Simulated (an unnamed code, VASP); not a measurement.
# SnSeS (1T-SnSSe monolayer): VASP beside the unnamed code

Aim: how closely do two programs agree when they are given the same cell, functional and k mesh? The structure shown is the start of the unnamed-code relaxation below; VASP solves that cell, so the two are compared at the walk's first step.

Main program and level: unnamed code; plane waves, with VASP 6.6.1 beside it; PBE with D3(BJ).

### Step 1. Starting point

The cell holds 3 atoms: 1 Se, 1 Sn and 1 S. Its edges and angles: a = 3.785 Å, b = 3.785 Å, c = 35.048 Å, α = 90.0°, β = 90.0°, γ = 120.0°. Vacuum lies along c.

### Step 2. The unnamed code: relaxation, PBE with D3(BJ)

The unnamed code runs on its default PAW (the set named soft_2) files.

The two programs are compared at the cell with which this relaxation starts, whose forces are those of its first step.

input.yaml

```yaml
crystal:
  lattice:
    - [3.785, 0.0, 0.0]
    - [-1.8925, 3.2779061533, 0.0]
    - [0.0, 0.0, 35.0478710193]
  atoms:
    - { symbol: Se, position: [0.6666666667, 0.3333333333, 0.4707846588] }
    - { symbol: Sn, position: [0.0, 0.0, 0.5036951836] }
    - { symbol: S, position: [0.3333333333, 0.6666666667, 0.5292153412] }
  periodic: [true, true, false]
kpoints:
  mp_grid: { grid: [12, 12, 1] }
hamiltonian:
  xc: pbe
  dispersion: d3bj
scf:
  occupations: { method: fermi_dirac, width: 0.05 }
  convergence: { dr2_threshold: 1.0e-09 }
relax:
  f_tol: 0.004
  max_steps: 90
  cell: {}
output:
  write_potential: true
  write_density: true
  volumetric_format: npy
```

Launch:

```sh
> dft run input.yaml --threads 2 --pin off --max-ram 3072MiB --backend cpu --events-out ev --progress --plain --runs-dir out
```

Numbers of over 12 decimals in the logs are rounded to 6 here.

Log:

```text
Warning: relax.cell: scf.convergence.dr2_threshold = 1e-9 eV is looser than the 2.06681038817e-10 eV advised for a relaxation that steers and ends on the stress (1e-10 eV for each atom of the cell: 3, times the square of relax.cell.stress_2d_tol = 0.05 N/m over 12.0 Å (the atoms' height at the walk's start and 5 Å past either face), 4.150e-2 GPa, over a crystal's default 0.05). What an SCF threshold leaves in a stress goes as its square root, and in the free energy as the threshold itself, and one threshold admits the most on a small cell: [figures from the program's tests cut] Set scf.convergence.dr2_threshold to 2.06681038817e-10 eV or tighter. [rest of the remark cut]
Engine: dft, aarch64-unknown-linux-gnu
Pseudopotentials: kind: paw
Pseudopotential: Se, paw, valence charge 16, recommended cutoff 420 eV (normal), Se.paw
Pseudopotential: Sn, paw, valence charge 14, recommended cutoff 420 eV (normal), Sn.paw
Pseudopotential: S, paw, valence charge 6, recommended cutoff 420 eV (normal), S.paw
Functional definition: PBE
  parameter kappa = 0.804
  parameter beta = 0.066725
  exchange = pbe_x(kappa = kappa, mu = beta*pi^2/3)
  correlation = pbe_c(beta = beta)
Crystal: 3 atoms, lattice volume = 434.835 Å³
Basis set: ecut = 420 eV, 8565 PW (Γ), exchange–correlation on 54×54×480 points (8 copies of the dense FFT grid, shifted against one another)
Bands: 22, of which v1, the nominal top of the filled ones, is band 18 counted from 1 (17 counted from 0)
Symmetry: 6 space group operations
Space group: P3m1 (ITA 156), of the structure as read, at distance tolerance 7.6e-5 Å
k-points: 19 of 144 (time reversal used)
Non-local potential: Se, projectors of the file, l = 0: 2, l = 1: 2, l = 2: 3, l = 3: 1
Non-local potential: Sn, projectors of the file, l = 0: 2, l = 1: 2, l = 2: 2, l = 3: 2
Non-local potential: S, projectors of the file, l = 0: 2, l = 1: 2, l = 2: 2
PAW form: soft (Blöchl's): semilocal exchange-correlation on the pseudo side does not see the compensation charge
PAW one-centre angular grid: Se, 590 points (default); XC on 64 Gauss nodes
PAW one-centre angular grid: Sn, 590 points (default); XC on 64 Gauss nodes
PAW one-centre angular grid: S, 110 points (default); XC on 64 Gauss nodes
Initial density: superposition of atomic densities (neutral atoms: chi_scale 0, normalization atom), corrected by the library's trained network
Initial wavefunctions: pseudopotential atomic-orbital guess
Functional: x = pbe(κ = 0.804, μ = 0.219515), c = pbe(β = 0.066725)
SCF iter   1: F=—  HF=-12394.465400 eV  |F-HF|=—  |Δ(HF+E_count)|=         —  Δρ=1.80e-3  dr2=3.04e-2  ethr=1.77e-3  ⟨swp⟩=16.0  Hψ=3690  notcnv=0
preconditioner: auto → Resta (q_TF=auto, 1.801 Å⁻¹)  ε∞=1.4  [insulator: Δε(μ)=1.256 eV  Ē_g=10.665 eV  σ=0.050 eV  W_gap=1.00  n_scr=20 (ndim 8)  ℏωp=7.1 eV  f_vac=0.825  D(μ)=0.00/eV (n_scr^D=0)  ε∞_Penn≈1.4  vacuum switching on, ρ_ref=8.2e-3 e/Å³]
SCF iter   2: F=—  HF=-12394.457509 eV  |F-HF|=—  |Δ(HF+E_count)|=   7.89e-3  Δρ=6.89e-4  dr2=1.06e-2  ethr=8.44e-5  ⟨swp⟩=4.5  Hψ=1161  notcnv=0
SCF iter   3: F=—  HF=-12394.456700 eV  |F-HF|=—  |Δ(HF+E_count)|=   8.08e-4  Δρ=3.97e-4  dr2=4.27e-3  ethr=2.94e-5  ⟨swp⟩=3.7  Hψ=760  notcnv=0
SCF iter   4: F=—  HF=-12394.456331 eV  |F-HF|=—  |Δ(HF+E_count)|=   3.69e-4  Δρ=2.06e-4  dr2=5.30e-4  ethr=1.19e-5  ⟨swp⟩=2.3  Hψ=519  notcnv=0
SCF iter   5: F=—  HF=-12394.456471 eV  |F-HF|=—  |Δ(HF+E_count)|=   1.40e-4  Δρ=6.06e-5  dr2=3.14e-5  ethr=1.47e-6  ⟨swp⟩=3.6  Hψ=742  notcnv=0
SCF iter   6: F=—  HF=-12394.456511 eV  |F-HF|=—  |Δ(HF+E_count)|=   4.05e-5  Δρ=1.49e-5  dr2=8.29e-7  ethr=8.72e-8  ⟨swp⟩=3.5  Hψ=888  notcnv=0
SCF iter   7: F=—  HF=-12394.456540 eV  |F-HF|=—  |Δ(HF+E_count)|=   2.87e-5  Δρ=3.71e-6  dr2=9.50e-8  ethr=2.30e-9  ⟨swp⟩=3.5  Hψ=1021  notcnv=0
SCF iter   8: F=—  HF=-12394.456540 eV  |F-HF|=—  |Δ(HF+E_count)|=   2.40e-8  Δρ=1.19e-6  dr2=6.11e-9  ethr=2.64e-10  ⟨swp⟩=2.8  Hψ=857  notcnv=0
SCF iter   9: F=-12394.456540 eV  HF=-12394.456540 eV  |F-HF|=1.55e-9  |Δ(HF+E_count)|=   4.17e-9  Δρ=2.42e-7  dr2=2.07e-10  ethr=2.78e-12  ⟨swp⟩=14.1  Hψ=3569  notcnv=0
SCF 1 converged in 9 iterations: F = -12394.456540 eV  dr2 = 2.07e-10
  greatest PAW one-centre occupation: 1.000 electrons in one spin orbital (limit 2), on the Se atom at site 0 (counted from 0), in its partial waves of l = 2
[...]
Crystal: 3 atoms, lattice volume = 426.170 Å³
Basis set: ecut = 420 eV, 8361 PW (Γ), exchange–correlation on 54×54×480 points (8 copies of the dense FFT grid, shifted against one another)
iter 1 solved again at ethr=2.13e-7 eV; its pass at ethr=3.10e-3 eV (dr2=7.68e-5 eV) is discarded
SCF iter   1: F=—  HF=-12397.110341 eV  |F-HF|=—  |Δ(HF+E_count)|=         —  Δρ=1.18e-4  dr2=6.87e-5  ethr=2.13e-7  ⟨swp⟩=4.1  Hψ=3364  notcnv=0
preconditioner: auto → Resta (q_TF=auto, 1.807 Å⁻¹)  ε∞=1.6  [insulator: Δε(μ)=0.940 eV  Ē_g=9.496 eV  σ=0.050 eV  W_gap=1.00  n_scr=20 (ndim 8)  ℏωp=7.2 eV  f_vac=0.802  D(μ)=0.00/eV (n_scr^D=0)  ε∞_Penn≈1.6  vacuum switching on, ρ_ref=6.5e-3 e/Å³]
SCF iter   2: F=—  HF=-12397.110292 eV  |F-HF|=—  |Δ(HF+E_count)|=   4.93e-5  Δρ=4.90e-5  dr2=1.13e-5  ethr=1.91e-7  ⟨swp⟩=2.5  Hψ=612  notcnv=0
SCF iter   3: F=—  HF=-12397.110285 eV  |F-HF|=—  |Δ(HF+E_count)|=   6.33e-6  Δρ=1.12e-5  dr2=1.74e-6  ethr=3.15e-8  ⟨swp⟩=3.4  Hψ=835  notcnv=0
SCF iter   4: F=—  HF=-12397.110310 eV  |F-HF|=—  |Δ(HF+E_count)|=   2.51e-5  Δρ=8.93e-6  dr2=3.01e-6  ethr=4.83e-9  ⟨swp⟩=3.5  Hψ=756  notcnv=0
SCF iter   5: F=—  HF=-12397.110310 eV  |F-HF|=—  |Δ(HF+E_count)|=   2.54e-7  Δρ=3.53e-6  dr2=2.36e-7  ethr=4.83e-9  ⟨swp⟩=1.8  Hψ=463  notcnv=0
SCF iter   6: F=—  HF=-12397.110310 eV  |F-HF|=—  |Δ(HF+E_count)|=   4.09e-9  Δρ=1.40e-6  dr2=2.42e-8  ethr=6.57e-10  ⟨swp⟩=2.5  Hψ=595  notcnv=0
SCF iter   7: F=-12397.110310 eV  HF=-12397.110310 eV  |F-HF|=2.28e-9  |Δ(HF+E_count)|=   6.33e-9  Δρ=3.49e-7  dr2=6.84e-10  ethr=2.78e-12  ⟨swp⟩=10.5  Hψ=3420  notcnv=0
SCF 7 converged in 7 iterations: F = -12397.110310 eV  dr2 = 6.84e-10
relax step   7: F+E_penalty+E_count = -12397.11031009 eV  Δ(F+E_penalty+E_count) = -5.146e-4 eV  max|allowed force component| = 1.671e-2 eV/Å  Δτ_max = 0.0040 Å  P = -0.021 N/m  Ω = 426.170 Å³  energy of the carried Pulay correction = +6.583e-4 eV  fix = [c, alpha, beta]  reactions: c -0.000 N/m  (7 SCF iters, accepted)
[...]
relax step   8: F+E_penalty+E_count = -12397.11034475 eV  Δ(F+E_penalty+E_count) = -3.466e-5 eV  max|allowed force component| = 3.844e-4 eV/Å  Δτ_max = 0.0010 Å  P = -0.002 N/m  Ω = 425.920 Å³  energy of the carried Pulay correction = +6.775e-4 eV  fix = [c, alpha, beta]  reactions: c -0.000 N/m  (6 SCF iters, accepted)
[...]
relax step   9: F+E_penalty+E_count = -12397.11000135 eV  Δ(F+E_penalty+E_count) = +3.434e-4 eV  max|allowed force component| = 4.100e-4 eV/Å  Δτ_max = 0.0000 Å  P = -0.023 N/m  Ω = 425.920 Å³  fix = [c, alpha, beta]  reactions: c -0.000 N/m  stress off target by 2.34e-2 N/m on what of the cell is left free  SCF on the basis re-selected at this cell (its energy is not comparable with the rows above)  (5 SCF iters)
basis re-selected at this cell: Δ(F+E_penalty+E_count) = +3.434e-4 eV, ΔP = -0.021 N/m vs the last step (what re-selecting the basis moved, of the pressure what is left beyond the Pulay correction that the steps carried, after the strain that the cell walked since its last selection, with what the two solves' SCF thresholds leave and, on support functions, any second-order correction that the steps lacked; it is no m [...]
SCF converged after 5 iterations
Free energy (F): -12397.110001 eV
Harris-Foulkes:  -12397.110001 eV  (|F-HF|=6.60e-10)
Internal energy: -12397.109994 eV  (E = F + TS)
E sigma→0 (E₀):  -12397.109998 eV
Entropy (-TS):   -0.000007 eV (-0.002 meV/atom)
Fermi energy:    -5.661975 eV
--- Per-component energies (eV) ---
  E_band       = -979.636231
  E_kinetic    = 411.825542
  E_local      = -74271.636223  (includes V_loc(G=0)·N_el)
  E_nonlocal   = -597.863889
  E_hartree    = 36953.590587
  E_xc         = -581.771308
  E_vxc        = -279.336839  (∫ρ·V_xc dr)
  E_paw        = -6653.420010  (= ΣΔE_a)
  E_vpaw       = -149.806186  (= ΣTr[D̂ρ^β])
  E_aug_tail   = -0.000597  (compensation charges beyond the density's cutoff)
  E_ewald      = 32342.892138
  E_disp       = -0.726233  (pairwise vdW)
  E_smearing   = -0.000007  (= −TS)
  E_closure    = -0.000000  (closes the sum)
  Σ components = -12397.110001   (vs F -12397.110001, Δ=0.00e0)
--- Forces (eV/Å), atoms counted from 1 ---
  atom   1  Se     0.00000000    -0.00000000    -0.00031191
  atom   2  Sn    -0.00000000    -0.00000000     0.00041030
  atom   3  S      0.00000000     0.00000000    -0.00009755
  max |Σ_I F_I| component: 8.46e-7 eV/Å
--- 2D stress c σ (N/m, compression-positive) ---
       -0.023413       0.000000       0.000000
        0.000000      -0.023413      -0.000000
        0.000000      -0.000000      -0.000000
  P = ½ c Tr σ = -0.0234 N/m
--- Band table (eV; the first three rows and the last of 19) ---
  k-point 0: bands = [... 14 lower, -7.0830, -7.0830, -6.1492, -6.1492, -4.4180, -2.8284, -1.3191, -1.3191]
  k-point 1: bands = [... 14 lower, -7.3386, -7.2347, -6.6019, -6.1625, -4.0815, -2.3994, -1.4843, -1.1534]
  k-point 2: bands = [... 14 lower, -7.5856, -7.4540, -7.2103, -6.2301, -3.8155, -2.0886, -1.0509, -0.7649]
  k-point 18: bands = [... 14 lower, -9.8253, -9.5502, -7.1941, -7.0446, -4.1649, -0.7555, -0.6485, 0.6047]
  the weakly bound empty levels are not read free of the cell's end (no_gap_told)
--- Relaxed structure (8 steps of the walk, 8 accepted, 1 SCFs on fresh bases) ---
  F+E_penalty+E_count = -12397.11000135 eV   max|allowed force component| = 4.100e-4 eV/Å   (the final SCF, on the basis selected at the relaxed cell)
  cell:  # Å, volume = 425.9198 Å³
    - [3.746000, -2.8865882523639543e-18, 0]
    - [-1.873000, 3.244131, 0]
    - [0, 0, 35.0478710193]
  atoms:
    - { symbol: Se, position: [0.666667, 0.333333, 0.456495] }
    - { symbol: Sn, position: [6.619527944991338e-19, 0, 0.502729] }
    - { symbol: S, position: [0.333333, 0.666667, 0.544471] }
```

It took 2.4 min on 2 threads of Arm Neoverse V1, shared host; peak memory 0.67 GiB.

In the SCF lines HF is the Harris–Foulkes energy and dr2 the Hartree energy of the density residual, in eV; the loop may stop once dr2 is under the threshold and the program's other checks hold. Hψ counts applications of the Hamiltonian.

### Step 3. VASP: single point, PBE with D3(BJ), start cell

The same cell, functional, mesh and smearing now go to VASP, with its own data sets.

Lines of VASP's logs that name or quote its potential files are left out.

INCAR

```
SYSTEM = SnSeS
PREC = Accurate
ENCUT = 400
EDIFF = 1E-06
NELM = 120
ISMEAR = -1
SIGMA = 0.05
LREAL = .FALSE.
ALGO = Normal
GGA = PE
IVDW = 12
NBANDS = 19
LORBIT = 11
LWAVE = .FALSE.
LCHARG = .FALSE.
ISIF = 2
LDIPOL = .TRUE.
IDIPOL = 3
DIPOL = 0.5 0.5 0.501
LVHAR = .TRUE.
LASPH = .TRUE.
GGA_COMPAT = .FALSE.
EFERMI = MIDGAP
NELMDL = -8
```

POSCAR

```
SnSeS
1.0
    3.7850000000      0.0000000000      0.0000000000
   -1.8925000000      3.2779060000      0.0000000000
    0.0000000000      0.0000000000     35.0478710000
Se Sn S
1 1 1
Direct
    0.6666666158      0.3333332316      0.4707846591
    0.0000000000      0.0000000000      0.5036951888
    0.3333333842      0.6666667684      0.5292153409
```

KPOINTS

```
Automatic mesh
0
Gamma
12 12 1
0 0 0
```

The projector-augmented-wave data sets are Se, Sn_d and S (PBE family, release 64).

Launch:

```sh
> mpirun -np 1 vasp_std
```

Log:

```text
[banner, memory and clock lines left out]
running    1 mpi-ranks, on    1 nodes
 distrk:  each k-point on    1 cores,    1 groups
 distr:  one band on    1 cores,    1 groups

 POSCAR found type information on POSCAR SeSnS
 POSCAR found :  3 types and       3 ions
 LDA part: xc-table for (Slater+PW92), standard interpolation
 POSCAR, INCAR and KPOINTS ok, starting setup
 FFT: planning ... GRIDC
 FFT: planning ... GRID_SOFT
 FFT: planning ... GRID
 WAVECAR not read
 entering main loop
       N       E                     dE             d eps       ncg     rms          rms(c)
DAV:   1     0.181975592082E+03    0.18198E+03   -0.93894E+03   882   0.815E+02
DAV:   2     0.130596902297E+02   -0.16892E+03   -0.16395E+03   951   0.210E+02
DAV:   3    -0.974350744127E+01   -0.22803E+02   -0.22729E+02   955   0.886E+01
DAV:   4    -0.104382460461E+02   -0.69474E+00   -0.69402E+00  1091   0.182E+01
DAV:   5    -0.104466018656E+02   -0.83558E-02   -0.83543E-02  1101   0.192E+00
DAV:   6    -0.104468102637E+02   -0.20840E-03   -0.20839E-03  1094   0.238E-01
DAV:   7    -0.104468147247E+02   -0.44610E-05   -0.44615E-05  1144   0.315E-02
DAV:   8    -0.104468148050E+02   -0.80287E-07   -0.80187E-07   921   0.446E-03    0.111E+01
DAV:   9    -0.985678400047E+01    0.59003E+00   -0.10818E+00  1058   0.121E+01    0.748E+00
DAV:  10    -0.980634950672E+01    0.50434E-01   -0.85739E-01   961   0.712E+00    0.108E+00
DAV:  11    -0.977565561123E+01    0.30694E-01   -0.19515E-01   965   0.479E+00    0.623E-01
DAV:  12    -0.977645255516E+01   -0.79694E-03   -0.84270E-03   877   0.642E-01    0.274E-01
DAV:  13    -0.977642440641E+01    0.28149E-04   -0.18707E-03  1115   0.601E-01    0.182E-01
DAV:  14    -0.977646991620E+01   -0.45510E-04   -0.50492E-04   896   0.163E-01    0.981E-02
[...]
DAV:  19    -0.977672690708E+01   -0.92601E-04   -0.12247E-05   706   0.120E-02    0.695E-03
DAV:  20    -0.977673769586E+01   -0.10789E-04   -0.46614E-07   862   0.402E-03    0.437E-03
DAV:  21    -0.977676265132E+01   -0.24955E-04   -0.47349E-07   762   0.340E-03    0.429E-03
DAV:  22    -0.977677354002E+01   -0.10889E-04   -0.16511E-07   820   0.202E-03    0.292E-03
DAV:  23    -0.977678102609E+01   -0.74861E-05   -0.90573E-08   780   0.136E-03    0.876E-04
DAV:  24    -0.977678555092E+01   -0.45248E-05   -0.32954E-08   787   0.110E-03    0.118E-03
DAV:  25    -0.977678864139E+01   -0.30905E-05   -0.42753E-08   777   0.659E-04    0.888E-04
DAV:  26    -0.977678952225E+01   -0.88086E-06   -0.11647E-08   775   0.659E-04
   1 F= -.10553566E+02 E0= -.10553566E+02  d E =-.217544E-06
```

OUTCAR, selected parts (step 3):

```text
ion  position               nearest neighbor table
   1  0.667  0.333  0.471-   2 2.47   2 2.47   2 2.47
   2  0.000  0.000  0.504-   3 2.36   3 2.36   3 2.36   1 2.47   1 2.47   1 2.47
   3  0.333  0.667  0.529-   2 2.36   2 2.36   2 2.36

  LATTYP: Found a hexagonal cell.
 ALAT       =     3.7850000000
 C/A-ratio  =     9.2596752972

 Subroutine GETGRP returns: Found  6 space group operations
 (whereof  6 operations were pure point group operations)

The static configuration has the point symmetry C_3v.

 Found     19 irreducible k-points:

   k-points           NKPTS =     19   k-points in BZ     NKDIM =     19   number of bands    NBANDS=     19

   dimension x,y,z NGX =    28 NGY =   28 NGZ =  240
   dimension x,y,z NGXF=    56 NGYF=   56 NGZF=  480

   ENCUT  =  400.0 eV  29.40 Ry    5.42 a.u.   6.17  6.17 57.15*2*pi/ulx,y,z

   NELECT =      26.0000    total number of electrons

 k-points in reciprocal lattice and weights: Automatic mesh
   0.00000000  0.00000000  0.00000000       0.007
   0.08333333  0.00000000  0.00000000       0.042
   0.16666667 -0.00000000  0.00000000       0.042
   0.25000000 -0.00000000  0.00000000       0.042
   0.33333333  0.00000000  0.00000000       0.042
   0.41666667 -0.00000000  0.00000000       0.042
   0.50000000 -0.00000000  0.00000000       0.021
   0.08333333  0.08333333  0.00000000       0.042
   0.16666667  0.08333333  0.00000000       0.083
[...]
0.33333333  0.25000000  0.00000000       0.083
   0.33333333  0.33333333  0.00000000       0.014

 dipolmoment           0.000000      0.000000     -0.012112 electrons x Angstroem

 average (electrostatic) potential at core
       1 -61.5952       2-111.1312       3 -95.1755

 E-fermi :  -3.4558

 k-point     1 :       0.0000    0.0000    0.0000
  band No.  band energies     occupation
    ...
      9      -6.7864      2.00000
     10      -6.7864      2.00000
     11      -5.6709      2.00000
     12      -5.6709      2.00000
     13      -5.1862      2.00000
     14      -2.8854      0.00002
     15      -1.1098      0.00000
     16       0.2733      0.00000
     17       0.2733      0.00000
     18       1.1583      0.00000
    ...

 k-point     2 :       0.0833    0.0000    0.0000
  band No.  band energies     occupation
    ...
      9      -7.3594      2.00000
     10      -7.1484      2.00000
     11      -5.9483      2.00000
     12      -5.3834      2.00000
     13      -4.7600      2.00000
     14      -2.4046      0.00000
     15      -0.9108      0.00000
     16       0.1258      0.00000
     17       0.4426      0.00000
     18       1.2377      0.00000
    ...

 k-point     3 :       0.1667   -0.0000    0.0000
  band No.  band energies     occupation
    ...
      9      -7.8751      2.00000
     10      -7.7645      2.00000
     11      -6.2771      2.00000
     12      -4.9888      2.00000
     13      -4.4244      2.00000
     14      -1.8017      0.00000
     15      -0.6532      0.00000
     16       0.5988      0.00000
     17       0.9640      0.00000
     18       1.3571      0.00000
    ...

 Edisp (eV)   -0.77678

  Total      14.16104    14.16104    10.53965     0.00000     0.00000    -0.00000
  in kB      52.17733    52.17732    38.83406     0.00000     0.00000    -0.00000
  external pressure =       47.73 kB  Pullay stress =        0.00 kB

  energy-cutoff  :      400.00
  volume of cell :      434.83
      direct lattice vectors                 reciprocal lattice vectors
     3.785000000  0.000000000  0.000000000     0.264200793  0.152536406  0.000000000
    -1.892500000  3.277906000  0.000000000     0.000000000  0.305072812  0.000000000
     0.000000000  0.000000000 35.047871000     0.000000000  0.000000000  0.028532404

 POSITION                                       TOTAL-FORCE (eV/Angst)
 -----------------------------------------------------------------------------------
      1.89250      1.09263     16.50000         0.000000      0.000000     -5.196373
      0.00000      0.00000     17.65344         0.000000      0.000000      0.081089
      0.00000      2.18527     18.54787        -0.000000      0.000000      5.115283
 -----------------------------------------------------------------------------------
    total drift:                               -0.000000     -0.000049     -0.001754

  FREE ENERGIE OF THE ION-ELECTRON SYSTEM (eV)
  ---------------------------------------------------
  free  energy   TOTEN  =       -10.5535656234 eV

  energy  without entropy=      -10.5535654058  energy(sigma->0) =      -10.55356551

 vacuum level on the upper side and lower side of the slab         1.666         1.843

 total charge
# of ion       s       p       d       tot
------------------------------------------
    1        1.477   2.511   0.052   4.040
    2        1.035   1.326  10.297  12.658
    3        1.358   2.501   0.000   3.859
--------------------------------------------------
tot          3.870   6.338  10.349  20.558

[... 3 further parts left out ...]
```

### Step 4. Side by side

Known differences besides the potentials themselves: the unnamed code cuts the interaction across the vacuum, VASP repeats the sheet with a dipole correction (LDIPOL); the data sets hold 36 valence electrons in the unnamed code (on its default PAW (the set named soft_2) files) and 26 in VASP; the cutoff is 420 eV in the unnamed code and 400 eV in VASP. Total energies have different zeros and are not compared.

Forces (eV/Å; atoms numbered as in POSCAR):

```csv
atom,"unnamed code x, y, z","VASP x, y, z"
Se1,"0.000, 0.000, -5.180","0.000, 0.000, -5.196"
Sn2,"0.000, 0.000, 0.061","0.000, 0.000, 0.081"
S3,"0.000, 0.000, 5.119","0.000, 0.000, 5.115"
```

The forces differ by 8.9 meV/Å r.m.s., which is 0.4 % of the r.m.s. force of 2.431 eV/Å (both taken over all components). Where the cell holds vacuum, a pressure given here is an average over it and none of the material.

### Step 5. What came out

| Quantity | Value |
| --- | --- |
| r.m.s. force difference (single point, PBE with D3(BJ), start cell) | 0.36 % of the r.m.s. force |

In words: The r.m.s. force difference is 0.36 % of the r.m.s. force (single point, PBE with D3(BJ), start cell), within the 3 % picked in this series as the mark of a large difference. The data sets hold unlike numbers of valence electrons (36 in the unnamed code and 26 in VASP), so part of the differences may come from the potentials. How closely two codes agree says nothing of how well the functional describes the real material.

[Lines on the potential files, build, host, timing and source positions are cut from VASP's logs without a mark.]

[Logs are printed without paths, hosts, clocks, repeated set-up lines and the standing remarks that a program may print on its own settings, such as how far it seeks lower states.]

[Hosts, paths, dates, database ids (printed as entryN), source tags and the programs' standing remarks are cut or masked in the printed files.]

[VASP runs that did not converge can be left out without a line of their own.]
